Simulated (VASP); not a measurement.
# CuGeOs (P-6m2) in VASP: a series of runs

Aim: see how the results for CuGeOs move with the level of theory and the settings. Levels: PBE+D3, revPBE+D2. Tasks: elastic constants, density of states.

All numbers are computed with VASP 6.6.1; they aren't measurements. Logs are shortened: lines on timing, memory, paths and dates and some standing lists are left out, and cuts for length are marked.

## Step 1: The crystal as given

The structure is hexagonal, space group P-6m2 (No. 187). The conventional cell has a = 3.909 Å, b = 3.909 Å, c = 3.685 Å, α = 90.00°, β = 90.00°, γ = 120.00°. Around Cu (site symmetry -6m2) lie 3 Os at 2.26 Å. Ge (site symmetry -6m2) has 6 Os at 2.91 Å and 6 Cu at 2.91 Å as nearest neighbours. Around Os (site symmetry -6m2) lie 3 Cu at 2.26 Å.

The cell was built by a generator and needn't be a form met in nature.

## Step 2: Elastic constants, PBE+D3

POSCAR

```
CuGeOs
1.0
    3.9088875200      0.0000000000      0.0000000000
   -1.9544437600      3.3851958900      0.0000000000
    0.0000000000      0.0000000000      3.6849647600
Cu Ge Os
1 1 1
Direct
    0.0000000000      0.0000000000      0.5000000000
    0.6666666700      0.3333333300      0.0000000000
    0.3333333300      0.6666666700      0.5000000000
```

INCAR.step1

```
SYSTEM = CuGeOs
PREC     = Accurate       ! precision mode
ENCUT    = 600            ! plane-wave cutoff, eV
EDIFF    = 1E-8           ! SCF threshold, eV
ISMEAR   = 1              ! smearing method
SIGMA    = 0.1            ! smearing width, eV
LREAL    = .False.        ! projectors in reciprocal space
LASPH    = .True.         ! aspherical terms in the spheres
NELM     = 100            ! most SCF steps
ALGO     = Fast           ! electronic algorithm
ISIF     = 3              ! what is computed and relaxed
LWAVE    = .False.        ! write WAVECAR
LCHARG   = .False.        ! write CHGCAR
GGA      = PE             ! functional
IVDW     = 11             ! dispersion correction
IBRION   = 2              ! ionic algorithm
NSW      = 40             ! ionic steps
EDIFFG   = -0.002         ! ionic threshold
```

INCAR.step2

```
SYSTEM = CuGeOs
PREC     = Accurate       ! precision mode
ENCUT    = 600            ! plane-wave cutoff, eV
EDIFF    = 1E-8           ! SCF threshold, eV
ISMEAR   = 1              ! smearing method
SIGMA    = 0.1            ! smearing width, eV
LREAL    = .False.        ! projectors in reciprocal space
LASPH    = .True.         ! aspherical terms in the spheres
NELM     = 100            ! most SCF steps
ALGO     = Fast           ! electronic algorithm
ISIF     = 3              ! what is computed and relaxed
LWAVE    = .False.        ! write WAVECAR
LCHARG   = .False.        ! write CHGCAR
GGA      = PE             ! functional
IVDW     = 11             ! dispersion correction
IBRION   = 6              ! ionic algorithm
NFREE    = 2            
POTIM    = 0.015          ! step
NSW      = 1              ! ionic steps
```

KPOINTS

```
Automatic mesh
0
Gamma
  6 6 5
  0 0 0
```

Potentials or basis: VASP PAW PBE potentials, release 64 (Cu, Ge_d, Os).

Started as:

```bash
$ cat potpaw_PBE.64/Cu/POTCAR potpaw_PBE.64/Ge_d/POTCAR potpaw_PBE.64/Os/POTCAR > POTCAR
$ cp INCAR.step1 INCAR
$ mpirun -np 1 vasp_std > vasp.out
$ cp CONTCAR POSCAR
$ cp INCAR.step2 INCAR
$ mpirun -np 1 vasp_std > vasp.out
```

OUTCAR:

```text
SYSTEM = CuGeOs
   PREC = Accurate
   ENCUT = 600
   EDIFF = 1E-8
   ISMEAR = 1
   LREAL = .False.
   LASPH = .True.
   NELM = 100
   ISIF = 3
   GGA = PE
   IVDW = 11
   IBRION = 6
   NFREE = 2
   POTIM = 0.015
   NSW = 1
 IVDW          = 11

 ion  position               nearest neighbor table
   1  0.000  0.000  0.500-   3 2.54   3 2.54   3 2.54   2 2.84   2 2.84   2 2.84   2 2.84   2 2.84
                             2 2.84
   2  0.667  0.333  0.000-   3 2.84   3 2.84   1 2.84   1 2.84   3 2.84   3 2.84   1 2.84   1 2.84
                             1 2.84   1 2.84   3 2.84   3 2.84
   3  0.333  0.667  0.500-   1 2.54   1 2.54   1 2.54   2 2.84   2 2.84   2 2.84   2 2.84   2 2.84
                             2 2.84

  LATTYP: Found a hexagonal cell.
 ALAT       =     4.3909483097
 C/A-ratio  =     0.5828860801

  Lattice vectors:

 A1 = (   4.3909483097,   0.0000000000,   0.0000000000)
 A2 = (  -2.1954741549,   3.8026727790,   0.0000000000)
 A3 = (   0.0000000000,   0.0000000000,   2.5594226480)

Analysis of symmetry for initial positions (statically):
=====================================================================
 Subroutine PRICEL returns:
 Original cell was already a primitive cell.

 Routine SETGRP: Setting up the symmetry group for a
 hexagonal supercell.

 Subroutine GETGRP returns: Found 12 space group operations
 (whereof 12 operations were pure point group operations)
 out of a pool of 24 trial point group operations.

The static configuration has the point symmetry D_3h.

Analysis of symmetry for dynamics (positions and initial velocities):
=====================================================================
 Subroutine PRICEL returns:
 Original cell was already a primitive cell.

 Routine SETGRP: Setting up the symmetry group for a
 hexagonal supercell.

 Subroutine GETGRP returns: Found 12 space group operations
 (whereof 12 operations were pure point group operations)
 out of a pool of 24 trial point group operations.

The dynamic configuration has the point symmetry D_3h.

 Subroutine INISYM returns: Found 12 space group operations
 (whereof 12 operations are pure point group operations),
 and found     1 'primitive' translations

[... 364 lines left out ...]
 val. band max:        8.3307059173   @ k =   0.0000   0.1667   0.2000
 cond. band min:       8.3766567183   @ k =   0.1667   0.1667   0.2000
 fundamental gap:      0.0459508010
 Fermi energy:         8.3658335549

 k-point     1 :       0.0000    0.0000    0.0000
  band No.  band energies     occupation
      1     -16.7517      2.00000
      2     -16.5325      2.00000
      3     -16.5325      2.00000
      4     -16.4866      2.00000
      5     -16.4866      2.00000
      6      -4.3451      2.00000
[... 541 lines left out ...]
     19      11.8346      0.00000
     20      13.5758      0.00000

 [... further k-points ...]

------------------------ aborting loop because EDIFF is reached ----------------------------------------

 Edisp (eV)   -1.29651

 E8    (eV) :    -0.7646
[... 26 lines left out ...]
  FREE ENERGIE OF THE ION-ELECTRON SYSTEM (eV)
  ---------------------------------------------------
  free  energy   TOTEN  =       -19.0107369298 eV

  energy  without entropy=      -19.0093444855  energy(sigma->0) =      -19.01027278

 INTERNAL STRAIN TENSORS FROM STRAINED CELLS
 ============================================

 INTERNAL STRAIN TENSOR FOR ION    1 for displacements in x,y,z  (eV/Angst):
          X           Y           Z          XY          YZ          ZX
  --------------------------------------------------------------------------------
  x     0.00000     0.00000     0.00000   -10.26227     0.00000     0.00000
  y   -10.35180    10.16301    -0.00000    -0.00007    -0.00003    -0.00010
  z     0.00000     0.00000     0.00000     0.00000    -0.00135     0.00000

 INTERNAL STRAIN TENSORS FROM DISPLACED ATOMS
 ============================================

 INTERNAL STRAIN TENSOR FOR ION    1 for displacements in x,y,z  (eV/Angst):
          X           Y           Z          XY          YZ          ZX
  --------------------------------------------------------------------------------
  x     0.00000     0.00000     0.00000   -10.34644     0.00000     0.00000
  y   -10.34644    10.34644     0.00000    -0.00000     0.00000     0.00000
  z     0.00000     0.00000     0.00000     0.00000     0.00000     0.00000

 INTERNAL STRAIN TENSOR FOR ION    3 for displacements in x,y,z  (eV/Angst):
          X           Y           Z          XY          YZ          ZX
  --------------------------------------------------------------------------------
  x     0.00000     0.00000     0.00000     8.12108     0.00000     0.00000
  y     8.12108    -8.12108     0.00000    -0.00000     0.00000     0.00000
  z     0.00000     0.00000     0.00000     0.00000     0.00000     0.00000

 Eigenvectors and eigenvalues of the dynamical matrix
 ----------------------------------------------------

   1 f  =    5.991573 THz    37.646161 2PiTHz  199.857348 cm-1    24.779142 meV
             X         Y         Z           dx          dy          dz
      0.000000  0.000000  1.279711    -0.881264   -0.000000    0.000000
      2.195474  1.267558  0.000000     0.068702    0.000000   -0.000000
     -0.000000  2.535115  1.279711     0.467604    0.000000    0.000000
[... 43 lines left out ...]
   9 f/i=    2.826852 THz    17.761635 2PiTHz   94.293632 cm-1    11.690915 meV
             X         Y         Z           dx          dy          dz
      0.000000  0.000000  1.279711     0.000000    0.000000   -0.889114
      2.195474  1.267558  0.000000     0.000000    0.000000    0.100256
     -0.000000  2.535115  1.279711     0.000000    0.000000    0.446571

--------------------------------------------------------------------------------------------------------

 ELASTIC MODULI CONTR FROM IONIC RELAXATION (kBar)
 Direction    XX          YY          ZZ          XY          YZ          ZX
 --------------------------------------------------------------------------------
 XX        -550.5421    550.5421      0.0000      0.0000      0.0000      0.0000
 YY         550.5421   -550.5421      0.0000     -0.0000      0.0000      0.0000
 ZZ           0.0000      0.0000      0.0000      0.0000      0.0000      0.0000
 XY           0.0000     -0.0000      0.0000   -550.5421      0.0000      0.0000
 YZ           0.0000      0.0000      0.0000      0.0000      0.0000      0.0000
 ZX           0.0000      0.0000      0.0000      0.0000      0.0000      0.0000
 --------------------------------------------------------------------------------

 TOTAL ELASTIC MODULI (kBar)
 Direction    XX          YY          ZZ          XY          YZ          ZX
 --------------------------------------------------------------------------------
 XX        1242.0209   2576.1078    947.5920      0.0000      0.0000      0.0000
 YY        2576.1078   1242.0209    947.5920     -0.0000      0.0000      0.0000
 ZZ         947.5920    947.5920   4355.7681      0.0000      0.0000      0.0000
 XY           0.0000     -0.0000      0.0000   -667.0434      0.0000      0.0000
 YZ           0.0000      0.0000      0.0000      0.0000   -249.4188      0.0000
 ZX          -0.0000     -0.0000      0.0000      0.0000      0.0000   -249.4190
 --------------------------------------------------------------------------------
```

OUTCAR.step1:

```text
SYSTEM = CuGeOs
   PREC = Accurate
   ENCUT = 600
   EDIFF = 1E-8
   ISMEAR = 1
   LREAL = .False.
   LASPH = .True.
   NELM = 100
   ISIF = 3
   GGA = PE
   IVDW = 11
   IBRION = 2
   NSW = 40
   EDIFFG = -0.002
[... 906 lines left out ...]
 fundamental gap:      0.0460767745
 Fermi energy:         8.3654691007

 k-point     1 :       0.0000    0.0000    0.0000
  band No.  band energies     occupation
      1     -16.7528      2.00000
      2     -16.5333      2.00000
      3     -16.5333      2.00000
      4     -16.4877      2.00000
      5     -16.4877      2.00000
      6      -4.3452      2.00000
[... 506 lines left out ...]
  FREE ENERGIE OF THE ION-ELECTRON SYSTEM (eV)
  ---------------------------------------------------
  free  energy   TOTEN  =       -19.0089775788 eV

  energy  without entropy=      -19.0075849620  energy(sigma->0) =      -19.00851337

 reached required accuracy - stopping structural energy minimisation
```

It took 20 min on 1 thread of Intel Xeon 6975P-C (Granite Rapids), shared host; peak memory 0.29 GiB.

What came out:

```
Relaxed volume                                          : 14.25 Å³/atom
Relaxed cell                                            : a = 4.391 Å, b = 4.391 Å, c = 2.559 Å, α = 90.00°, β = 90.00°, γ = 120.00°
Space group after relaxing (to 0.05 Å)                  : P-6m2 (No. 187)
Voigt bulk modulus                                      : 175 GPa
Highest phonon frequency at Γ, LO-TO splitting left out : 200 cm⁻¹
Most unstable mode                                      : 94i cm⁻¹
Dispersion energy per atom                              : -0.432 eV
```

Step by step:
```
step  energy change (eV)  largest force (eV/Å)  pressure (GPa)  volume (Å³)
   1              0.0000                0.0000           -0.54        48.76
   2             -0.9079                0.0000          -10.73        47.95
   3             -1.1058                0.0000          -12.72        47.33
   4             -1.1503                0.0000          -12.94        47.01
   5              0.5886                0.0000           37.87        38.24
   6             -0.7909                0.0000           -3.19        44.09
   7             -1.3769                0.0000           -2.59        43.26
   8             -1.3712                0.0000            8.87        40.71
   9             -1.3980                0.0000            1.98        42.13
  10             -1.3981                0.0000            2.40        42.04
  11             -1.4236                0.0000            3.85        41.59
  12             -1.4248                0.0000            4.33        41.50
  13             -1.4487                0.0000           -4.52        43.55
  14             -1.4511                0.0000           -2.73        43.08
  15             -1.4876                0.0000           -4.21        43.57
  16             -1.4235                0.0000           -5.56        44.90
  17             -1.5045                0.0000           -4.84        43.91
  18             -1.5072                0.0000           -5.24        44.15
  19             -1.5026                0.0000            0.48        42.97
  20             -1.5190                0.0000           -2.77        43.60
  21             -1.5304                0.0000           -0.70        42.95
  22             -1.5313                0.0000            0.13        42.71
  23             -1.5313                0.0000            0.18        42.70
  24             -1.5314                0.0000            0.03        42.72
  25             -1.5314                0.0000            0.03        42.72
  26             -1.5314                0.0000            0.07        42.72
  27             -1.5314                0.0000           -0.01        42.74
```

Final structure:
```
Cu Ge Os
1.0
     4.39095    0.00000    0.00000
    -2.19547    3.80267    0.00000
     0.00000    0.00000    2.55942
Cu Ge Os
1 1 1
Cartesian
  0.0000 0.0000 1.2797
  2.1955 1.2676 2.5594
  0.0000 2.5351 1.2797
```

Phonon frequencies in cm⁻¹ (negative: imaginary):
```tsv
q point	frequencies
(0.000, 0.000, 0.000)	-94 -61 0 0 1 122 122 200 200
```

Elastic tensor in Voigt notation (GPa, in the Cartesian axes of the cell as first typed):
```
124 258  95   0   0   0
258 124  95   0   0   0
 95  95 436   0   0   0
  0   0   0 -25   0   0
  0   0   0   0 -25   0
  0   0   0   0   0 -67
```

Clamped-ion elastic tensor (GPa):
```
179 203  95   0   0   0
203 179  95   0   0   0
 95  95 436   0   0   0
  0   0   0 -25   0   0
  0   0   0   0 -25   0
  0   0   0   0   0 -12
```

Caveat: some modes are imaginary; the elastic tensor has a negative eigenvalue, so either the cell is unstable as it stands or the mesh is too thin.

## Step 3: Density of states, revPBE+D2

CuGeOs.cif

```cif
data_CuGeOs
_cell_length_a 3.90888752
_cell_length_b 3.90888752
_cell_length_c 3.68496476
_cell_angle_alpha 90.00000000
_cell_angle_beta 90.00000000
_cell_angle_gamma 120.00000000
_space_group_name_H-M_alt 'P-6m2'
_space_group_name_Hall 'P -6 2'
_space_group_IT_number 187
loop_
_space_group_symop_operation_xyz
'x,y,z'
'-x+y,-x,-z'
'-y,x-y,z'
'x,y,-z'
'-x+y,-x,z'
'-y,x-y,-z'
'-y,-x,-z'
'x,x-y,z'
'-x+y,y,-z'
'-y,-x,z'
'x,x-y,-z'
'-x+y,y,z'
loop_
_atom_site_label
_atom_site_type_symbol
_atom_site_symmetry_multiplicity
_atom_site_Wyckoff_symbol
_atom_site_fract_x
_atom_site_fract_y
_atom_site_fract_z
_atom_site_occupancy
Cu1 Cu 1 b 0.0000000000 0.0000000000 0.5000000000 1
Ge1 Ge 1 e 0.6666666667 0.3333333333 0.0000000000 1
Os1 Os 1 d 0.3333333333 0.6666666667 0.5000000000 1
```

POSCAR

```
Cu Ge Os
 1.0000000000000000
     3.9088875199999999    0.0000000000000000    0.0000000000000000
    -1.9544437599999991    3.3851958928559531    0.0000000000000000
     0.0000000000000000    0.0000000000000000    3.6849647600000002
 Cu  Ge  Os 
   1   1   1
Cartesian
  0.0000000000000000  0.0000000000000000  1.8424823799999999
  1.9544437601954443  1.1283986308391447  0.0000000000000000
 -0.0000000001954435  2.2567972620168084  1.8424823799999999
```

INCAR.step1

```
SYSTEM = CuGeOs
  ALGO = Conjugate
  EDIFF = 1E-6
  ENCUT = 520
  GGA = RE
  ISIF = 2
  ISMEAR = 1
  IVDW = 1
  LASPH = .TRUE.
  LCHARG = .TRUE.
  LMAXMIX = 4
  LREAL = .FALSE.
  LWAVE = .FALSE.
  NELM = 100
  PREC = Accurate
  SIGMA = 0.2
```

KPOINTS.step1

```
k-points
0
G
  8 8 7
  0 0 0
```

INCAR.step2

```
SYSTEM = CuGeOs
  ALGO = Conjugate
  EDIFF = 1E-6
  ENCUT = 520
  GGA = RE
  ICHARG = 11
  ISIF = 2
  ISMEAR = -5
  IVDW = 1
  LASPH = .TRUE.
  LCHARG = .FALSE.
  LMAXMIX = 4
  LORBIT = 10
  LREAL = .FALSE.
  LWAVE = .FALSE.
  NEDOS = 2001
  NELM = 100
  PREC = Accurate
  SIGMA = 0.2
```

KPOINTS.step2

```
k-points
0
G
  12 12 11
  0 0 0
```

Potentials or basis: VASP PAW PBE potentials, release 64 (Cu, Ge_d, Os).

Started as:

```bash
$ ase convert -i cif -o vasp CuGeOs.cif POSCAR
$ cat potpaw_PBE.64/Cu/POTCAR potpaw_PBE.64/Ge_d/POTCAR potpaw_PBE.64/Os/POTCAR > POTCAR
$ cp INCAR.step1 INCAR
$ cp KPOINTS.step1 KPOINTS
$ mpirun -np 1 vasp_std > vasp.out
$ cp INCAR.step2 INCAR
$ cp KPOINTS.step2 KPOINTS
$ mpirun -np 1 vasp_std > vasp.out
```

Wall time 1.8 min (1 thread of Intel Xeon 6975P-C (Granite Rapids), shared host); peak memory 0.34 GiB.

Results (log left out):

```yaml
Valence_electrons_inside_the_program's_atomic_spheres: Cu 10.25; Ge 12.12; Os 7.20
Dispersion_energy_per_atom: -1.264 eV
```

Levels at points of the mesh, in eV from the Fermi level:
```tsv
k point	band 13	band 14	band 15	band 16	band 17	band 18	band 19	band 20
(0.00, 0.00, 0.00)	-3.40	-2.00	-0.74	-0.74	-0.10	1.15	3.18	3.18
(0.50, 0.00, 0.00)	-2.66	-2.11	-0.82	-0.49	-0.41	0.12	2.68	3.90
```

States per cell in windows of 1 eV (zero at the Fermi level; states under -8 eV left out):
| from (eV) | total | Cu1_d | Os3_d | Ge2_p | Os3_s | Os3_p | Cu1_p |
| --- | --- | --- | --- | --- | --- | --- | --- |
| -8.0 | 0.06 | 0.00 | 0.01 | 0.01 | 0.01 | 0.00 | 0.00 |
| -7.0 | 0.56 | 0.09 | 0.08 | 0.05 | 0.08 | 0.01 | 0.01 |
| -6.0 | 2.34 | 0.85 | 0.50 | 0.13 | 0.19 | 0.03 | 0.03 |
| -5.0 | 6.73 | 4.25 | 1.25 | 0.21 | 0.07 | 0.11 | 0.07 |
| -4.0 | 2.68 | 1.63 | 0.40 | 0.11 | 0.03 | 0.08 | 0.08 |
| -3.0 | 3.57 | 1.24 | 1.14 | 0.17 | 0.04 | 0.07 | 0.12 |
| -2.0 | 2.88 | 0.72 | 1.28 | 0.20 | 0.03 | 0.06 | 0.10 |
| -1.0 | 2.09 | 0.35 | 1.28 | 0.05 | 0.05 | 0.03 | 0.08 |
| 0.0 | 2.49 | 0.33 | 1.38 | 0.12 | 0.11 | 0.05 | 0.07 |
| 1.0 | 1.47 | 0.11 | 0.49 | 0.21 | 0.07 | 0.09 | 0.07 |
| 2.0 | 1.10 | 0.06 | 0.28 | 0.20 | 0.05 | 0.09 | 0.06 |
| 3.0 | 0.99 | 0.05 | 0.19 | 0.23 | 0.04 | 0.08 | 0.05 |
| 4.0 | 0.83 | 0.03 | 0.10 | 0.15 | 0.06 | 0.08 | 0.06 |
| 5.0 | 0.20 | 0.01 | 0.01 | 0.04 | 0.01 | 0.02 | 0.02 |
| 6.0 | 0.00 | 0.00 | 0.00 | 0.00 | 0.00 | 0.00 | 0.00 |
| 7.0 | 0.00 | 0.00 | 0.00 | 0.00 | 0.00 | 0.00 | 0.00 |

Caveat: atom-pairwise D2, TS and ULG terms overbind metals; the PAW data sets were made with another functional, which shifts forces and pressure a little; pairwise dispersion overbinds metals, which lowers pressure and volume; tetrahedron occupations give inexact forces and stress in metals. Spin-orbit coupling is left out, which matters for the levels of Os.

## Step 4: For comparison

An earlier run on the cell as given: functional PBE; potentials or basis VASP PAW PBE potentials, release 64 (Cu, Ge_d, Os); cutoff 520 eV; k mesh 8 × 8 × 7; occupations fermi-dirac, width 0.05 eV; no spin polarisation.

* Pressure: 3.8 GPa
* Band gap on the k mesh: none (metal or under the smearing width)
